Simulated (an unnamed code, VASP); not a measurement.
# Au (Au wire along [110], 7 atoms a period) in two plane-wave programs

Wanted: the spread between two codes on one cell, functional and k mesh. Of the first pair: The structure shown is the start of the unnamed-code relaxation below; VASP solves that cell, so the two are compared at the walk's first step.

Method: plane waves, with VASP 6.6.1 beside it; PBE, in the unnamed code.

## 1. The starting structure

The cell holds 7 atoms: 7 Au. Cell: a = 10.960 Å, b = 12.683 Å, c = 2.942 Å, α = 90.0°, β = 90.0°, γ = 90.0°. Vacuum lies along a and b. The structure's axis is c.

## 2. The unnamed code: relaxation, PBE

The unnamed code runs on its PAW soft_1 files.

The two programs are compared at the cell with which this relaxation starts, whose forces are those of its first step.

input.yaml

```yaml
crystal:
  lattice:
    - [10.96, 0.0, 0.0]
    - [0.0, 12.683, 0.0]
    - [0.0, 0.0, 2.9415642097]
  atoms:
    - { symbol: Au, position: [0.5, 0.731934749, 0.0] }
    - { symbol: Au, position: [0.5, 0.500005063, 0.0] }
    - { symbol: Au, position: [0.310218978, 0.38404022, 0.5] }
    - { symbol: Au, position: [0.310218978, 0.615969906, 0.5] }
    - { symbol: Au, position: [0.689781022, 0.38404022, 0.5] }
    - { symbol: Au, position: [0.689781022, 0.615969906, 0.5] }
    - { symbol: Au, position: [0.5, 0.268075376, 0.0] }
kpoints:
  mp_grid: { grid: [1, 1, 28] }
scf:
  occupations: { method: fermi_dirac, width: 0.05 }
hamiltonian:
  xc: pbe
  pseudopotentials: { kind: paw, paw: { folder: soft_1 } }
relax:
  cell: { fix: [a, b, alpha, beta, gamma] }
  max_steps: 45
  f_tol: 0.03
```

On the command line:

```
> dft run input.yaml --threads 4 --pin off --max-ram 16384MiB --backend cpu --events-out ev --progress --plain --runs-dir out
```

Numbers of over 12 decimals in the logs are rounded to 6 here.

What it wrote:

```text
Engine: dft, aarch64-unknown-linux-gnu
Pseudopotentials: kind: paw
Pseudopotential: Au, paw, valence charge 19, recommended cutoff 420 eV (normal), soft_1/Au.paw
Functional definition: PBE
  parameter kappa = 0.804
  parameter beta = 0.066725
  exchange = pbe_x(kappa = kappa, mu = beta*pi^2/3)
  correlation = pbe_c(beta = beta)
Crystal: 7 atoms, lattice volume = 408.894 Å³
Basis set: ecut = 420 eV, 7967 PW (Γ), exchange–correlation on 150×180×40 points (8 copies of the dense FFT grid, shifted against one another)
Bands: 80, of which v1, the nominal top of the filled ones, is band 67 counted from 1 (66 counted from 0)
Symmetry: 8 space group operations
Space group: Pmmm (ITA 47), of the structure as read, at distance tolerance 7.4e-5 Å
k-points: 15 of 28
Non-local potential: Au, projectors of the file, l = 0: 3, l = 1: 2, l = 2: 2, l = 3: 1
PAW form: soft (Blöchl's): semilocal exchange-correlation on the pseudo side does not see the compensation charge
PAW one-centre angular grid: Au, 590 points (default); XC on 64 Gauss nodes
Initial density: superposition of atomic densities (neutral atoms: chi_scale 0, normalization atom)
Initial wavefunctions: pseudopotential atomic-orbital guess
Functional: x = pbe(κ = 0.804, μ = 0.219515), c = pbe(β = 0.066725)
SCF iter   1: F=—  HF=-92055.429313 eV  |F-HF|=—  |Δ(HF+E_count)|=         —  Δρ=2.96e-2  dr2=4.40e0  ethr=3.10e-3  ⟨swp⟩=6.8  Hψ=4689  notcnv=0  defer=10
preconditioner: auto → LDOS  [metal: Δε(μ)=0.099 eV  Ē_g=6.977 eV  σ=0.050 eV  W_gap=0.39  n_scr=60 (ndim 8)  ℏωp=16.1 eV  f_vac=0.586  D(μ)=3.21/eV (n_scr^D=16)  β→1.0]
SCF iter   2: F=—  HF=-92055.664388 eV  |F-HF|=—  |Δ(HF+E_count)|=   2.35e-1  Δρ=3.30e-2  dr2=4.75e0  ethr=3.10e-3  ⟨swp⟩=3.0  Hψ=2559  notcnv=0  defer=83
SCF iter   3: F=—  HF=-92054.210604 eV  |F-HF|=—  |Δ(HF+E_count)|=    1.45e0  Δρ=2.74e-3  dr2=3.57e-2  ethr=3.10e-3  ⟨swp⟩=2.0  Hψ=2075  notcnv=0  defer=85
SCF iter   4: F=—  HF=-92054.208814 eV  |F-HF|=—  |Δ(HF+E_count)|=   1.79e-3  Δρ=1.39e-3  dr2=2.74e-2  ethr=2.68e-5  ⟨swp⟩=2.7  Hψ=2431  notcnv=0  defer=88
SCF iter   5: F=—  HF=-92054.204653 eV  |F-HF|=—  |Δ(HF+E_count)|=   4.16e-3  Δρ=4.73e-4  dr2=1.32e-3  ethr=2.06e-5  ⟨swp⟩=2.2  Hψ=1760  notcnv=0  defer=88
SCF iter   6: F=—  HF=-92054.204809 eV  |F-HF|=—  |Δ(HF+E_count)|=   1.56e-4  Δρ=1.51e-4  dr2=1.30e-4  ethr=9.91e-7  ⟨swp⟩=2.0  Hψ=1744  notcnv=0  defer=88
SCF iter   7: F=—  HF=-92054.204789 eV  |F-HF|=—  |Δ(HF+E_count)|=   2.00e-5  Δρ=5.04e-5  dr2=7.99e-6  ethr=9.76e-8  ⟨swp⟩=2.0  Hψ=1677  notcnv=0  defer=88
SCF iter   8: F=—  HF=-92054.204398 eV  |F-HF|=—  |Δ(HF+E_count)|=   3.91e-4  Δρ=1.54e-5  dr2=1.10e-6  ethr=6.01e-9  ⟨swp⟩=2.1  Hψ=1883  notcnv=0  defer=88
SCF iter   9: F=-92054.204398 eV  HF=-92054.204398 eV  |F-HF|=2.37e-8  |Δ(HF+E_count)|=   8.25e-8  Δρ=3.27e-6  dr2=7.33e-8  ethr=7.52e-11  ⟨swp⟩=3.2  Hψ=4952  notcnv=0
SCF 1 converged in 9 iterations: F = -92054.204398 eV  dr2 = 7.33e-8
  greatest PAW one-centre occupation: 1.000 electrons in one spin orbital (limit 2), on the Au atom at site 1 (counted from 0), in its partial waves of l = 0
relax step   1: F+E_penalty+E_count = -92054.20439772 eV  Δ(F+E_penalty+E_count) = +0.000e0 eV  max|allowed force component| = 4.651e-1 eV/Å  Δτ_max = 0.0000 Å  P = -2.404 GPa  Ω = 408.894 Å³  fix = [a, b, alpha, beta, gamma]  reactions: a -1.466, b -1.457 GPa  (9 SCF iters, dr2 threshold 1.00e-7 eV, accepted)
[...]
relax step   3: F+E_penalty+E_count = -92054.63334280 eV  Δ(F+E_penalty+E_count) = -1.222e-1 eV  max|allowed force component| = 1.068e-1 eV/Å  Δτ_max = 0.0665 Å  P = +0.027 GPa  Ω = 385.873 Å³  energy of the carried Pulay correction = +2.451e-3 eV  fix = [a, b, alpha, beta, gamma]  reactions: a +0.382, b +0.173 GPa  (6 SCF iters, dr2 threshold 7.00e-7 eV, accepted)
[...]
relax step   4: F+E_penalty+E_count = -92054.64515000 eV  Δ(F+E_penalty+E_count) = -1.181e-2 eV  max|allowed force component| = 2.646e-2 eV/Å  Δτ_max = 0.0292 Å  P = +0.116 GPa  Ω = 381.370 Å³  energy of the carried Pulay correction = +2.959e-3 eV  fix = [a, b, alpha, beta, gamma]  reactions: a +0.104, b -0.067 GPa  (6 SCF iters, dr2 threshold 7.00e-7 eV, accepted)
[...]
relax step   5: F+E_penalty+E_count = -92054.64646424 eV  Δ(F+E_penalty+E_count) = -1.314e-3 eV  max|allowed force component| = 6.300e-3 eV/Å  Δτ_max = 0.0117 Å  P = -0.024 GPa  Ω = 382.416 Å³  energy of the carried Pulay correction = +2.841e-3 eV  fix = [a, b, alpha, beta, gamma]  reactions: a +0.016, b -0.097 GPa  (5 SCF iters, dr2 threshold 2.44e-7 eV, accepted)
[...]
relax step   6: F+E_penalty+E_count = -92054.64359166 eV  Δ(F+E_penalty+E_count) = +2.873e-3 eV  max|allowed force component| = 6.257e-3 eV/Å  Δτ_max = 0.0000 Å  P = -0.025 GPa  Ω = 382.416 Å³  fix = [a, b, alpha, beta, gamma]  reactions: a +0.016, b -0.098 GPa  stress off target by 5.86e-3 GPa on what of the cell is left free  SCF on the basis re-selected at this cell (its energy is not comparable with the rows above)  (7 SCF iters)
basis re-selected at this cell: Δ(F+E_penalty+E_count) = +2.873e-3 eV, ΔP = -0.001 GPa vs the last step (what re-selecting the basis moved, of the pressure what is left beyond the Pulay correction that the steps carried, after the strain that the cell walked since its last selection, with what the two solves' SCF thresholds leave and, on support functions, any second-order correction that the steps lacked; it is no m [...]
SCF converged after 7 iterations
Free energy (F): -92054.643592 eV
Harris-Foulkes:  -92054.643592 eV  (|F-HF|=4.37e-11)
Internal energy: -92054.621493 eV  (E = F + TS)
E sigma→0 (E₀):  -92054.632542 eV
Entropy (-TS):   -0.022099 eV (-3.157 meV/atom)
Fermi energy:    2.685393 eV
--- Per-component energies (eV) ---
  E_band       = -3723.325813
  E_kinetic    = 4046.022163
  E_local      = -64680.498598  (includes V_loc(G=0)·N_el)
  E_nonlocal   = 688.352580
  E_hartree    = 30411.940869
  E_xc         = -1500.245533
  E_vxc        = -1820.157875  (∫ρ·V_xc dr)
  E_paw        = -68125.150593  (= ΣΔE_a)
  E_vpaw       = -2780.937622  (= ΣTr[D̂ρ^β])
  E_aug_tail   = 0.011480  (compensation charges beyond the density's cutoff)
  E_ewald      = 7104.946139
  E_smearing   = -0.022099  (= −TS)
  E_closure    = -0.000000  (closes the sum)
  Σ components = -92054.643592   (vs F -92054.643592, Δ=0.00e0)
--- Forces (eV/Å), atoms counted from 1 ---
  atom   1  Au    -0.00000000    -0.00163741     0.00000000
  atom   2  Au     0.00000000     0.00000000     0.00000000
  atom   3  Au    -0.00201623     0.00625717     0.00000000
  atom   4  Au    -0.00201623    -0.00625717     0.00000000
  atom   5  Au     0.00201623     0.00625717    -0.00000000
  atom   6  Au     0.00201623    -0.00625717    -0.00000000
  atom   7  Au     0.00000000     0.00163741    -0.00000000
  max |Σ_I F_I| component: 6.51e-19 eV/Å
--- Stress (GPa, compression-positive) ---
        0.016279      -0.000000      -0.000000
       -0.000000      -0.097926       0.000000
       -0.000000       0.000000       0.005863
  P = ⅓ Tr σ = -0.0253 GPa (-0.253 kbar)
--- Relaxed structure (5 steps of the walk, 5 accepted, 1 SCFs on fresh bases) ---
  F+E_penalty+E_count = -92054.64359166 eV   max|allowed force component| = 6.257e-3 eV/Å   (the final SCF, on the basis selected at the relaxed cell)
  cell:  # Å, volume = 382.4158 Å³
    - [10.96, 0, 0]
    - [0, 12.683, 0]
    - [0, 0, 2.751080]
  atoms:
    - { symbol: Au, position: [0.5, 0.729491, -5.837420223312181e-19] }
    - { symbol: Au, position: [0.5, 0.500000, 0.0] }
    - { symbol: Au, position: [0.308744, 0.385638, 0.5] }
    - { symbol: Au, position: [0.308744, 0.614362, 0.5] }
    - { symbol: Au, position: [0.691256, 0.385638, 0.5] }
    - { symbol: Au, position: [0.691256, 0.614362, 0.5] }
    - { symbol: Au, position: [0.5, 0.270509, 5.837420223312181e-19] }
```

Wall time 43 s (4 threads of Arm Neoverse V1, shared host); peak memory 1.1 GiB.

## 3. VASP: single point, PBE, start cell, pair 1

The same cell, functional, mesh and smearing now go to VASP, with its own data sets.

Lines of VASP's logs that name or quote its potential files are left out.

INCAR

```
SYSTEM = Au
PREC = Accurate
ENCUT = 400
EDIFF = 1E-06
NELM = 120
ISMEAR = -1
SIGMA = 0.05
LREAL = .FALSE.
ALGO = Normal
GGA = PE
NBANDS = 47
LASPH = .TRUE.
LORBIT = 11
LWAVE = .FALSE.
LCHARG = .FALSE.
ISIF = 2
GGA_COMPAT = .FALSE.
KPAR = 2
```

POSCAR

```
Au
1.0
   10.9600000000      0.0000000000      0.0000000000
    0.0000000000     12.6830000000      0.0000000000
    0.0000000000      0.0000000000      2.9415640000
Au
7
Direct
    0.5000000000      0.7319296696      0.0000000000
    0.5000000000      0.5000000000      0.0000000000
    0.3102189781      0.3840351652      0.5000000000
    0.3102189781      0.6159648348      0.5000000000
    0.6897810219      0.3840351652      0.5000000000
    0.6897810219      0.6159648348      0.5000000000
    0.5000000000      0.2680703304      0.0000000000
```

KPOINTS

```
Automatic mesh
0
Gamma
1 1 28
0 0 0
```

The projector-augmented-wave data sets are Au (PBE family, release 64).

On the command line:

```
> mpirun -np 2 vasp_std
```

What it wrote:

```text
[banner, memory and clock lines left out]
running    2 mpi-ranks, on    1 nodes
 distrk:  each k-point on    1 cores,    2 groups
 distr:  one band on    1 cores,    1 groups

 POSCAR found type information on POSCAR Au
 POSCAR found :  1 types and       7 ions
 LDA part: xc-table for (Slater+PW92), standard interpolation
 POSCAR, INCAR and KPOINTS ok, starting setup
 FFT: planning ... GRIDC
 FFT: planning ... GRID_SOFT
 FFT: planning ... GRID
 WAVECAR not read
 entering main loop
       N       E                     dE             d eps       ncg     rms          rms(c)
DAV:   1     0.452394650678E+03    0.45239E+03   -0.27761E+04  1410   0.109E+03
DAV:   2     0.133652369399E+02   -0.43903E+03   -0.40791E+03  1744   0.235E+02
DAV:   3    -0.188101348767E+02   -0.32175E+02   -0.29948E+02  1658   0.584E+01
DAV:   4    -0.195706710952E+02   -0.76054E+00   -0.75803E+00  1612   0.944E+00
DAV:   5    -0.195923798060E+02   -0.21709E-01   -0.21705E-01  1688   0.157E+00    0.136E+01
DAV:   6    -0.183605121192E+02    0.12319E+01   -0.40660E+00  1537   0.106E+01    0.989E+00
DAV:   7    -0.183105843042E+02    0.49928E-01   -0.28267E-01  1529   0.241E+00    0.468E+00
DAV:   8    -0.183058274977E+02    0.47568E-02   -0.20858E-02  1633   0.114E+00    0.363E-01
DAV:   9    -0.183055722387E+02    0.25526E-03   -0.29892E-03  1621   0.540E-01    0.665E-02
DAV:  10    -0.183057945980E+02   -0.22236E-03   -0.51563E-04  1614   0.109E-01    0.517E-02
DAV:  11    -0.183059372278E+02   -0.14263E-03   -0.13507E-04  1599   0.939E-02    0.212E-02
DAV:  12    -0.183060635559E+02   -0.12633E-03   -0.41935E-05  1555   0.349E-02    0.998E-03
DAV:  13    -0.183061146979E+02   -0.51142E-04   -0.14232E-05  1606   0.231E-02    0.460E-03
DAV:  14    -0.183061671469E+02   -0.52449E-04   -0.13483E-05  1344   0.113E-02    0.312E-03
DAV:  15    -0.183061795652E+02   -0.12418E-04   -0.24000E-06  1073   0.442E-03    0.188E-03
DAV:  16    -0.183061828453E+02   -0.32801E-05   -0.83703E-07   984   0.361E-03    0.498E-04
DAV:  17    -0.183061831071E+02   -0.26189E-06   -0.67947E-08   964   0.871E-04
   1 F= -.18306183E+02 E0= -.18291564E+02  d E =-.292382E-01
```

Hardware: 2 MPI ranks of Intel Xeon at 2.80GHz (Skylake/Cascade Lake), shared host.

(Continued in part 2 of 2.)

[Lines on the potential files, build, host, timing and source positions are cut from VASP's logs without a mark.]

[Logs are printed without paths, hosts, clocks, repeated set-up lines and the standing remarks that a program may print on its own settings, such as how far it seeks lower states.]

[Hosts, paths, dates, database ids (printed as entryN), source tags and the programs' standing remarks are cut or masked in the printed files.]

[VASP runs that did not converge can be left out without a line of their own.]
